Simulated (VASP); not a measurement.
Input:

```cif
data_CTa
_chemical_formula_sum 'Ta1 C1'
_space_group_name_H-M_alt 'P 1'
_space_group_IT_number 1
_cell_length_a 3.14197
_cell_length_b 3.14197
_cell_length_c 3.14197
_cell_angle_alpha 60.000
_cell_angle_beta 60.000
_cell_angle_gamma 60.000
loop_
_space_group_symop_operation_xyz
  'x, y, z'
loop_
_atom_site_label
_atom_site_type_symbol
_atom_site_fract_x
_atom_site_fract_y
_atom_site_fract_z
_atom_site_occupancy
Ta1 Ta 0.00000 0.00000 0.00000 1
C1 C 0.50000 0.50000 0.50000 1
```

Level of theory: PBEsol GGA, VASP's PBE PAW potentials (set 64) (plane waves; VASP). Numerical set-up: 600 eV cut-off, 14×14×14 Γ-centred mesh, first-order Methfessel-Paxton smearing of 0.10 eV, potentials Ta_pv C.

Each relaxation starts from this cell; other phases were not tried.

### Question
The cell is relaxed at 5 GPa. What happens?

### Answer
The volume per atom goes from 10.97 to 10.81 Å³ (-1.4 %), and the cell keeps its shape; its conventional cubic cell has a = 4.4225 Å, b = 4.4225 Å, c = 4.4225 Å, α = 90.00°, β = 90.00°, γ = 90.00°, space group Fm-3m.

### Question
The cell is relaxed at 30 GPa. What happens?

### Answer
The volume per atom goes from 10.97 to 10.18 Å³ (-7.2 %), and the cell keeps its shape; its conventional cubic cell has a = 4.334 Å, b = 4.334 Å, c = 4.334 Å, α = 90.00°, β = 90.00°, γ = 90.00°, space group Fm-3m.

Failed runs are left out, and for metals the shear rows, which the mesh's noise covers.

The compound is TaC in the rock salt structure. The electron count is odd and the run is not spin-polarised, which forces a metal.
